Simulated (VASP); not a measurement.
Input:

```yaml
crystal:
  lattice:
    - [-1.56505, 1.56505, 1.56505]
    - [1.56505, -1.56505, 1.56505]
    - [1.56505, 1.56505, -1.56505]
  atoms:
    - { symbol: Mo, position: [0.00000, 0.00000, 0.00000] }
```

Calculation: PBEsol GGA, VASP's PBE PAW potentials (set 64) (plane waves; VASP 6.6.1). Numerical set-up: 480 eV cut-off, 16×16×16 Γ-centred mesh, first-order Methfessel-Paxton smearing of 0.10 eV, potentials Mo_sv.

Stress in GPa, positive for a compressed cell; the cube axes lie along x, y and z, and the ions stay on their sites.

| strain | σxx | σyy | σzz |
|---|---|---|---|
| none | 0.25 | 0.25 | 0.25 |
| εxx = +2.0 %, εyy = +2.0 %, εzz = +2.0 % | -14.56 | -14.56 | -14.56 |
| εxx = -1.5 % | 8.56 | 2.76 | 2.76 |

Fit C11 and C12 to these rows, and predict the stress for εyy = +4.0 %, εzz = +4.0 %.

Least squares on Δσ_i = −C11 ε_i − C12 (ε_j + ε_k) over all components shown gives C11 = 508 GPa and C12 = 121 GPa, and so σxx, σyy, σzz = -9.42, -24.88, -24.88 GPa. The run gave -10.86, -21.82, -21.82 GPa; the difference holds the non-linear terms and numerical noise. The fitted constants are effective values for these rows, not Mo's elastic constants at zero strain: one row is stretched and the other compressed, so the non-linear terms skew the fit, and C12 comes out well too low.

Left out are shears, moved atoms, failed runs and, from the fit, strains over 2.5 %.

The compound is Mo in the bcc structure.
